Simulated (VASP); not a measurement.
# CaMg (Fm-3m) in VASP: a series of runs

Runs on CaMg. Level: r2SCAN. Tasks: relaxation of cell and atoms, single point.

Program: VASP 6.6.1. These are calculated values, not measurements. Logs are shortened: lines on timing, memory, paths and dates and some standing lists are left out, and cuts for length are marked.

## Step 1: The cell of the first run

The structure is cubic, space group Fm-3m (No. 225). Conventional cell: a = 6.587 Å, b = 6.587 Å, c = 6.587 Å, α = 90.00°, β = 90.00°, γ = 90.00°. Ca (site symmetry m-3m) has 6 Mg at 3.29 Å within 4.3 Å. Within 4.3 Å of Mg (site symmetry m-3m) lie 6 Ca at 3.29 Å.

## Step 2: Relaxation of cell and atoms, r2SCAN

The input, POSCAR:

```
CaMg
1.0
    0.0000000000      3.2935781722      3.2935781722
    3.2935781722      0.0000000000      3.2935781722
    3.2935781722      3.2935781722      0.0000000000
Ca Mg
1 1
Direct
    0.0000000000      0.0000000000      0.0000000000
    0.5000000000      0.5000000000      0.5000000000
```

The input, INCAR.step1:

```
ALGO = Normal
EDIFF = 1E-4
ENCUT = 600
GGA = PE
ISMEAR = 0
LASPH = True
LCHARG = False
LREAL = False
LWAVE = True
NELM = 100
PREC = Accurate
SIGMA = 0.05
```

The input, INCAR.step2:

```
ALGO = Normal
EDIFF = 1E-7
EDIFFG = -0.03
ENCUT = 600
IBRION = 2
ISIF = 3
ISMEAR = 0
ISTART = 1
LASPH = True
LCHARG = False
LMIXTAU = True
LREAL = False
LWAVE = False
METAGGA = R2SCAN
NELM = 100
NSW = 50
PREC = Accurate
SIGMA = 0.05
```

The input, KPOINTS:

```
k-points
0
Gamma
  7 7 7
```

Potentials or basis: VASP PAW PBE potentials, release 64 (Ca_sv, Mg).

The run is started by

```sh
$ cat potpaw_PBE.64/Ca_sv/POTCAR potpaw_PBE.64/Mg/POTCAR > POTCAR
$ cp INCAR.step1 INCAR
$ mpirun -np 1 vasp_std > vasp.out
$ cp INCAR.step2 INCAR
$ mpirun -np 1 vasp_std > vasp.out
```

OUTCAR:

```text
EDIFF = 1E-7
   EDIFFG = -0.03
   ENCUT = 600
   IBRION = 2
   ISIF = 3
   ISMEAR = 0
   ISTART = 1
   LASPH = True
   LREAL = False
   METAGGA = R2SCAN
   NELM = 100
   NSW = 50
   PREC = Accurate

 ion  position               nearest neighbor table
   1  0.000  0.000  0.000-   2 3.29   2 3.29   2 3.29   2 3.29   2 3.29   2 3.29
   2  0.500  0.500  0.500-   1 3.29   1 3.29   1 3.29   1 3.29   1 3.29   1 3.29

  LATTYP: Found a face centered cubic cell.
 ALAT       =     6.5871563444

  Lattice vectors:

 A1 = (   0.0000000000,   3.2935781722,   3.2935781722)
 A2 = (   3.2935781722,   0.0000000000,   3.2935781722)
 A3 = (   3.2935781722,   3.2935781722,   0.0000000000)

Analysis of symmetry for initial positions (statically):
=====================================================================
 Subroutine PRICEL returns:
 Original cell was already a primitive cell.

 Routine SETGRP: Setting up the symmetry group for a
 face centered cubic supercell.

 Subroutine GETGRP returns: Found 48 space group operations
 (whereof 48 operations were pure point group operations)
 out of a pool of 48 trial point group operations.

The static configuration has the point symmetry O_h .

Analysis of symmetry for dynamics (positions and initial velocities):
=====================================================================
 Subroutine PRICEL returns:
 Original cell was already a primitive cell.

 Routine SETGRP: Setting up the symmetry group for a
 face centered cubic supercell.

 Subroutine GETGRP returns: Found 48 space group operations
 (whereof 48 operations were pure point group operations)
 out of a pool of 48 trial point group operations.

The dynamic configuration has the point symmetry O_h .

 Subroutine INISYM returns: Found 48 space group operations
 (whereof 48 operations are pure point group operations),
 and found     1 'primitive' translations

----------------------------------------------------------------------------------------

                                     Primitive cell

  volume of cell :      71.4552

  direct lattice vectors                    reciprocal lattice vectors
     0.000000000  3.293578172  3.293578172    -0.151810576  0.151810576  0.151810576
     3.293578172  0.000000000  3.293578172     0.151810576 -0.151810576  0.151810576
     3.293578172  3.293578172  0.000000000     0.151810576  0.151810576 -0.151810576

  length of vectors
     4.657822920  4.657822920  4.657822920     0.262943631  0.262943631  0.262943631

  position of ions in fractional coordinates (direct lattice)
     0.000000000  0.000000000  0.000000000
     0.500000000  0.500000000  0.500000000

  ion indices of the primitive-cell ions
   primitive index   ion index
                 1           1
                 2           2

----------------------------------------------------------------------------------------

 KPOINTS: k-points

Automatic generation of k-mesh.
 Grid dimensions read from file:
 generate k-points for:    7    7    7

 Generating k-lattice:

  Cartesian coordinates                     Fractional coordinates (reciprocal lattice)
    -0.021687225  0.021687225  0.021687225     0.142857143  0.000000000  0.000000000
     0.021687225 -0.021687225  0.021687225     0.000000000  0.142857143  0.000000000
     0.021687225  0.021687225 -0.021687225     0.000000000  0.000000000  0.142857143

  Length of vectors
     0.037563376  0.037563376  0.037563376

  Shift w.r.t. Gamma in fractional coordinates (k-lattice)
     0.000000000  0.000000000  0.000000000

 Subroutine IBZKPT returns following result:
 ===========================================

 Found     20 irreducible k-points:

 Following reciprocal coordinates:
            Coordinates               Weight
  0.000000  0.000000  0.000000      1.000000
  0.142857  0.000000  0.000000      8.000000
  0.285714  0.000000  0.000000      8.000000
  0.428571  0.000000  0.000000      8.000000
  0.142857  0.142857  0.000000      6.000000
  0.285714  0.142857  0.000000     24.000000
[... 12 lines left out ...]
 -0.428571  0.428571  0.142857     24.000000
 -0.285714  0.428571  0.142857     24.000000
   k-points           NKPTS =     20   k-points in BZ     NKDIM =     20   number of bands    NBANDS=     10
   number of dos      NEDOS =    301   number of ions     NIONS =      2
   total plane-waves  NPLWV =  64000
   dimension x,y,z NGX =    40 NGY =   40 NGZ =   40
   dimension x,y,z NGXF=    80 NGYF=   80 NGZF=   80
   ions per type =               1   1
   NGX,Y,Z   is equivalent  to a cutoff of  14.28, 14.28, 14.28 a.u.
   NGXF,Y,Z  is equivalent  to a cutoff of  28.55, 28.55, 28.55 a.u.
 SYSTEM =  unknown system
   PREC   = accura    normal or accurate (medium, high low for compatibility)
   ISTART =      1    job   : 0-new  1-cont  2-samecut
   ICHARG =      0    charge: 1-file 2-atom 10-const
   ISPIN  =      1    spin polarized calculation?
   LNONCOLLINEAR =      F non collinear calculations
   LSORBIT =      F    spin-orbit coupling
   LASPH  =      T    aspherical Exc in radial PAW
   ENCUT  =  600.0 eV  44.10 Ry    6.64 a.u.   9.30  9.30  9.30*2*pi/ulx,y,z
   NELM   =    100;   NELMIN=  2; NELMDL=  0     # of ELM steps
   EDIFF  = 0.1E-06   stopping-criterion for ELM
   LREAL  =      F    real-space projection
   EDIFFG = -.3E-01   stopping-criterion for IOM
   NSW    =     50    number of steps for IOM
   IBRION =      2    ionic relax: 0-MD 1-quasi-New 2-CG
   NFREE  =      1    steps in history (QN), initial steepest desc. (CG)
   ISIF   =      3    stress and relaxation
   ISYM   =      2    0-nonsym 1-usesym 2-fastsym
   POTIM  = 0.5000    time-step for ionic-motion
   TEBEG  =    0.0;   TEEND  =   0.0 temperature during run
   PSTRESS=    0.0 pullay stress
   NELECT =      12.0000    total number of electrons
   NUPDOWN=      -1.0000    fix difference up-down
   EMIN   =  10.00;   EMAX   =-10.00  energy-range for DOS
   EFERMI =   0.00;   METHOD = LEGACY
   ISMEAR =     0;   SIGMA  =   0.05  broadening in eV -4-tet -1-fermi 0-gaus
   EFERMI_NEDOS =   21; number of points for ismear=-14 and -15
   IALGO  =     38    algorithm
   IMIX   =      4    mixing-type and parameters
     AMIX     =   0.40;   BMIX     =  1.00
     AMIX_MAG =   1.60;   BMIX_MAG =  1.00
  volume/ion in A,a.u.               =      35.73       241.10
  Fermi-wavevector in a.u.,A,eV,Ry     =   0.903214  1.706827 11.099569  0.815795
  Thomas-Fermi vector in A             =   2.026512
   LORBIT       =      0    0 simple, 1 ext, 2 COOP (PROOUT), +10 PAW based schemes
   METAGGA = R2SCAN    functional components
   LHFCALC =     F    Hartree Fock is set to
   AEXX    =    0.0000 exact exchange contribution
   IVDW    =     0    specifies the selected vdW correction
   LEPSILON=     F    determine dielectric tensor
   LRPA    =     F    only Hartree local field effects (RPA)
 conjugate gradient relaxation of ions
 non-spin polarized calculation
 Gauss-broadening in eV      SIGMA  =   0.05
  energy-cutoff  :      600.00
  volume of cell :       71.46
 maximum number of plane-waves:      2421
 NGX is ok and might be reduce to    40
   NGX = 19   NGY = 19   NGZ = 19

 number of electron      12.0000001 magnetization

 Free energy of the ion-electron system (eV)
  ---------------------------------------------------
  ext. energy  EPLUGINS =         0.00000000
  ---------------------------------------------------
  free energy    TOTEN  =       -10.62346644 eV

  energy without entropy =      -10.62095321  energy(sigma->0) =      -10.62220982

 E-fermi :   1.7150     XC(G=0):  -8.2145

 val. band max:        1.7058641089   @ k =   0.2857   0.0000   0.0000
 cond. band min:       1.7367121703   @ k =  -0.4286   0.4286   0.0000
 fundamental gap:      0.0308480614
 Fermi energy:         1.7149744995

 k-point     1 :       0.0000    0.0000    0.0000
  band No.  band energies     occupation
      1     -42.0563      2.00000
      2     -22.1599      2.00000
      3     -22.1599      2.00000
      4     -22.1599      2.00000
      5      -3.5142      2.00000
      6       3.8192      0.00000
      7       3.8193      0.00000
      8       3.8193      0.00000
      9       4.3785      0.00000
     10       4.3785      0.00000

 k-point     2 :       0.1429    0.0000    0.0000
  band No.  band energies     occupation
      1     -42.0561      2.00000
      2     -22.1646      2.00000
      3     -22.1606      2.00000
      4     -22.1606      2.00000
      5      -3.2726      2.00000
      6       3.1810      0.00000
      7       3.7562      0.00000
      8       3.7563      0.00000
      9       4.2398      0.00000
     10       4.2398      0.00000

 k-point     3 :       0.2857    0.0000    0.0000
  band No.  band energies     occupation
      1     -42.0556      2.00000
      2     -22.1751      2.00000
      3     -22.1622      2.00000
      4     -22.1621      2.00000
      5      -2.5670      2.00000
      6       1.7059      1.20335
      7       3.3102      0.00000
      8       3.3102      0.00000
      9       4.6169      0.00000
     10       4.6170      0.00000

 k-point     4 :       0.4286    0.0000    0.0000
  band No.  band energies     occupation
      1     -42.0551      2.00000
      2     -22.1835      2.00000
      3     -22.1634      2.00000
      4     -22.1633      2.00000
      5      -1.4721      2.00000
      6       0.0999      2.00000
      7       3.0063      0.00000
      8       3.0063      0.00000
      9       5.1898      0.00000
     10       5.1898      0.00000
[... 170 lines left out ...]
 k-point    18 :      -0.4286    0.2857    0.1429
  band No.  band energies     occupation
      1     -42.0549      2.00000
      2     -22.1798      2.00000
      3     -22.1708      2.00000
      4     -22.1659      2.00000
      5      -0.9935      2.00000
      6       0.5968      2.00000
      7       1.8285      0.00132
      8       2.8653      0.00000
      9       4.6448      0.00000
     10       5.1082      0.00000

 k-point    19 :      -0.4286    0.4286    0.1429
  band No.  band energies     occupation
      1     -42.0547      2.00000
      2     -22.1798      2.00000
      3     -22.1712      2.00000
      4     -22.1686      2.00000
      5      -0.7648      2.00000
      6       0.9212      2.00000
      7       1.6749      1.74355
      8       2.6000      0.00000
      9       4.4165      0.00000
     10       4.9202      0.00000

 k-point    20 :      -0.2857    0.4286    0.1429
  band No.  band energies     occupation
      1     -42.0547      2.00000
      2     -22.1769      2.00000
      3     -22.1756      2.00000
      4     -22.1682      2.00000
      5      -0.3443      2.00000
      6       0.9388      2.00000
      7       0.9471      2.00000
      8       2.4389      0.00000
      9       4.5536      0.00000
     10       5.2651      0.00000

------------------------ aborting loop because EDIFF is reached ----------------------------------------

  FORCE on cell =-STRESS in cart. coord.  units (eV):
  Direction    XX          YY          ZZ          XY          YZ          ZX
  --------------------------------------------------------------------------------------
  -------------------------------------------------------------------------------------
  Total        0.0304785      0.0304785      0.0304785      0.0000000      0.0000000     -0.0000000
  in kB        0.6833925      0.6833925      0.6833925      0.0000000      0.0000000     -0.0000000
  external PRESSURE =       0.6833925 kB  Pullay stress =       0.0000000 kB

 VOLUME and BASIS-vectors are now :
 -----------------------------------------------------------------------------
  energy-cutoff  :      600.00
  volume of cell :       71.46
      direct lattice vectors                 reciprocal lattice vectors
     0.000000000  3.293578172  3.293578172    -0.151810576  0.151810576  0.151810576
     3.293578172  0.000000000  3.293578172     0.151810576 -0.151810576  0.151810576
     3.293578172  3.293578172  0.000000000     0.151810576  0.151810576 -0.151810576

 POSITION                                       TOTAL-FORCE (eV/Angst)
 -----------------------------------------------------------------------------------
      0.00000      0.00000      0.00000        -0.000000     -0.000000     -0.000000
      3.29358      3.29358      3.29358         0.000000      0.000000      0.000000
 -----------------------------------------------------------------------------------
    total drift:                                0.000000     -0.000000     -0.000000

  FREE ENERGIE OF THE ION-ELECTRON SYSTEM (eV)
  ---------------------------------------------------
  free  energy   TOTEN  =       -10.6234664376 eV

  energy  without entropy=      -10.6209532059  energy(sigma->0) =      -10.62220982

 reached required accuracy - stopping structural energy minimisation
```

Run time: 2.7 min. Hardware: 1 thread of Intel Xeon Platinum 8259CL at 2.50GHz (Skylake/Cascade Lake), shared host; peak memory 0.26 GiB.

Results:

```yaml
Free_energy: -10.6235 eV
Pressure_after_relaxing: 0.1 GPa
Band_gap_on_the_k_mesh: zero (bands 6 and 7 overlap by 2.87 eV)
```

Final structure:
```cif
data_structure
_symmetry_space_group_name_H-M 'P 1'
_symmetry_Int_Tables_number 1
_cell_length_a 4.6578
_cell_length_b 4.6578
_cell_length_c 4.6578
_cell_angle_alpha 60.000
_cell_angle_beta 60.000
_cell_angle_gamma 60.000
_cell_volume 71.46
loop_
_atom_site_label
_atom_site_type_symbol
_atom_site_fract_x
_atom_site_fract_y
_atom_site_fract_z
_atom_site_occupancy
Ca1 Ca 0.00000 0.00000 0.00000 1
Mg1 Mg 0.50000 0.50000 0.50000 1
```

Levels at points of the mesh, in eV from the Fermi level:
```tsv
k point	band 3	band 4	band 5	band 6	band 7	band 8	band 9	band 10
(0.00, 0.00, 0.00)	-23.87	-23.87	-5.23	2.10	2.10	2.10	2.66	2.66
```

Caveat: the relaxation stopped at its first step, so nothing moved; the PAW data sets were made with another functional, which shifts forces and pressure a little.

[end of part 1 of 2]

The gap in the log of VASP goes by the Fermi energy; the results here count the filled bands.